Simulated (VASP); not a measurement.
All values below come from PBE GGA, VASP's PBE PAW potentials (set 64) (plane waves; VASP).

Input for VASP

File POSCAR:
```
Os(100) slab
1
    4.3415976662     0.0000000000     0.0000000000
    0.0000000000     2.7554222501     0.0000000000
    0.0000000000     0.0000000000    29.4572755689
Os
12
Direct
  0.2500000000   0.5000000000   0.3105891155
  0.7500000000   1.0000000000   0.2881284615
  0.2500000000   1.0000000000   0.3914730480
  0.7500000000   0.5000000000   0.3647802370
  0.2500000000   0.5000000000   0.4729334653
  0.7500000000   1.0000000000   0.4463093013
  0.2500000000   1.0000000000   0.5536906987
  0.7500000000   0.5000000000   0.5270665347
  0.2500000000   0.5000000000   0.6352197630
  0.7500000000   1.0000000000   0.6085269520
  0.2500000000   1.0000000000   0.7118715385
  0.7500000000   0.5000000000   0.6894108845
```

KPOINTS:
```
Automatic mesh
0
Gamma
7 10 1
0 0 0
```

INCAR:
```
! general
SYSTEM  = Os(100) slab
PREC    = Normal
ENCUT   = 400
LREAL   = .False.
LASPH   = .True.

! electronic loop
EDIFF   = 1E-6
NELM    = 100
NELMIN  = 4
ALGO    = Normal
LMAXMIX = 6

! smearing
ISMEAR  = 1
SIGMA   = 0.1

! functional
GGA     = PE

! output
LWAVE   = .False.
LCHARG  = .False.
LORBIT  = 11
LVHAR   = .True.

! other
LDIPOL  = .True.
IDIPOL  = 3
DIPOL   = 0.5 0.5 0.5
```

POTCAR, in this order: Os (PBE.64 set). Program: vasp_std. Read from the step before: WAVECAR.

Output

OUTCAR:
```
 ion  position               nearest neighbor table
   1  0.250  0.500  0.311-   2 2.65   2 2.65   2 2.65   2 2.65   4 2.69   4 2.69   3 2.75   3 2.75
  LATTYP: Found a simple orthorhombic cell.
 ALAT       =     2.7554222501
 B/A-ratio  =     1.5756560237
 C/A-ratio  =    10.6906575091
 Subroutine PRICEL returns:
 Original cell was already a primitive cell.
 Subroutine GETGRP returns: Found  8 space group operations
The static configuration has the point symmetry C_2h.
 The point group associated with its full space group is D_2h.
The dynamic configuration has the point symmetry C_2h.
 Subroutine INISYM returns: Found  8 space group operations
 Subroutine IBZKPT returns following result:
 Found     24 irreducible k-points:

 Following reciprocal coordinates:
            Coordinates               Weight
  0.000000  0.000000  0.000000      1.000000
  0.142857  0.000000  0.000000      2.000000
  0.285714  0.000000  0.000000      2.000000
  0.428571  0.000000  0.000000      2.000000
  0.000000  0.100000  0.000000      2.000000
  0.142857  0.100000  0.000000      4.000000
  0.285714  0.100000  0.000000      4.000000
...
```

File OSZICAR:
```
       N       E                     dE             d eps       ncg     rms          rms(c)
DAV:   1    -0.129795975078E+03   -0.12980E+03   -0.26825E-04  4920   0.779E-02    0.437E-02
DAV:   2    -0.129796622502E+03   -0.64742E-03   -0.38837E-03  5288   0.320E-01    0.166E-01
DAV:   3    -0.129795996388E+03    0.62611E-03   -0.32359E-03  5087   0.295E-01    0.628E-02
DAV:   4    -0.129795925660E+03    0.70728E-04   -0.33120E-04  4960   0.829E-02    0.863E-03
DAV:   5    -0.129795926581E+03   -0.92154E-06   -0.17830E-05  3581   0.207E-02    0.323E-03
DAV:   6    -0.129795926665E+03   -0.83200E-07   -0.87639E-07  1986   0.535E-03
   1 F= -.12979593E+03 E0= -.12979289E+03  d E =-.911028E-02
```

File OUTCAR:
```
------------------------ aborting loop because EDIFF is reached ----------------------------------------
  FORCE on cell =-STRESS in cart. coord.  units (eV):
  Direction    XX          YY          ZZ          XY          YZ          ZX
  --------------------------------------------------------------------------------------
  Total       -4.3195141     -6.0642556     -0.1395460      0.0000000      0.0000000      0.0000000
  in kB      -19.6388098    -27.5713333     -0.6344502      0.0000000      0.0000000      0.0000000
  external PRESSURE =     -15.9481978 kB  Pullay stress =       0.0000000 kB
  volume of cell :      352.40
      direct lattice vectors                 reciprocal lattice vectors
     4.341597666  0.000000000  0.000000000     0.230329956  0.000000000  0.000000000
     0.000000000  2.755422250  0.000000000     0.000000000  0.362920783  0.000000000
     0.000000000  0.000000000 29.457275569     0.000000000  0.000000000  0.033947471
 POSITION                                       TOTAL-FORCE (eV/Angst)
 -----------------------------------------------------------------------------------
      1.08540      1.37771      9.14911        -0.000000     -0.000000     -0.014788
      3.25620      0.00000      8.48748         0.000000     -0.000000      0.000254
      1.08540      0.00000     11.53173        -0.000000      0.000000     -0.020669
      3.25620      1.37771     10.74543         0.000000     -0.000000      0.030601
      1.08540      1.37771     13.93133        -0.000000      0.000000      0.013327
      3.25620      0.00000     13.14706         0.000000     -0.000000      0.005187
      1.08540      0.00000     16.31022        -0.000000     -0.000000     -0.005187
      3.25620      1.37771     15.52594         0.000000     -0.000000     -0.013327
      1.08540      1.37771     18.71184        -0.000000     -0.000000     -0.030601
      3.25620      0.00000     17.92555         0.000000     -0.000000      0.020669
      1.08540      0.00000     20.96980         0.000000      0.000000     -0.000254
      3.25620      1.37771     20.30817         0.000000     -0.000000      0.014788
 -----------------------------------------------------------------------------------
    total drift:                                0.000000      0.000000      0.000000
  FREE ENERGIE OF THE ION-ELECTRON SYSTEM (eV)
  ---------------------------------------------------
  free  energy   TOTEN  =      -129.7959266646 eV

  energy  without entropy=     -129.7868163802  energy(sigma->0) =     -129.79288990

 total charge

# of ion       s       p       d       tot
------------------------------------------
    1        0.669   0.675   5.947   7.292
    2        0.665   0.573   5.949   7.187
    3        0.644   0.749   6.007   7.400
    4        0.664   0.764   6.020   7.448
    5        0.655   0.761   6.003   7.418
    6        0.652   0.758   6.005   7.416
    7        0.652   0.758   6.005   7.416
    8        0.655   0.761   6.003   7.418
    9        0.664   0.764   6.020   7.448
   10        0.644   0.749   6.007   7.400
   11        0.665   0.573   5.949   7.187
   12        0.669   0.675   5.947   7.292
--------------------------------------------------
tot          7.898   8.562  71.861  88.321
```
(Selected blocks of OUTCAR.)

File OUTCAR:
```
 val. band max:        1.8641931366   @ k =   0.0000   0.2000   0.0000

 cond. band min:       1.8734396820   @ k =   0.4286   0.4000   0.0000


 Fermi energy:         1.8713221464

 k-point     1 :       0.0000    0.0000    0.0000
  band No.  band energies     occupation
      1      -8.7816      2.00000
      2      -8.1392      2.00000
      3      -7.1457      2.00000
      4      -6.0873      2.00000
      5      -5.6355      2.00000
      6      -5.4718      2.00000
      7      -5.2266      2.00000
      8      -5.1947      2.00000
      9      -5.0864      2.00000
     10      -4.8940      2.00000
     11      -4.4213      2.00000
     12      -4.4169      2.00000
     13      -4.3951      2.00000
     14      -3.9385      2.00000
     15      -3.0920      2.00000
     16      -2.2417      2.00000
     17      -2.1479      2.00000
     18      -1.8471      2.00000
     19      -1.7139      2.00000
     20      -1.6744      2.00000
     21      -1.6468      2.00000
     22      -1.4853      2.00000
     23      -1.1891      2.00000
     24      -1.1149      2.00000
     25      -1.1014      2.00000
     26      -1.0618      2.00000
     27      -0.9072      2.00000
     28      -0.7172      2.00000
     29      -0.6210      2.00000
     30      -0.6185      2.00000
     31      -0.6027      2.00000
     32      -0.5661      2.00000
     33      -0.4571      2.00000
     34      -0.4172      2.00000
     35      -0.3848      2.00000
     36      -0.3814      2.00000
     37      -0.2207      2.00000
     38      -0.1552      2.00000
     39      -0.0408      2.00000
     40      -0.0065      2.00000
     41       0.0648      2.00000
     42       0.0748      2.00000
     43       0.1625      2.00000
     44       0.2119      2.00000
     45       0.4151      2.00000
     46       0.4920      2.00000
     47       0.5964      2.00000
     48       0.8595      2.00000
     49       0.8716      2.00000
     50       1.0567      2.00000
     51       1.0729      2.00000
...
```

Unless said otherwise, spin-orbit coupling is left out, though it shifts the bands of the heavy elements here.

The cell is a thin slab with vacuum, built from Os (hcp): (100) face.
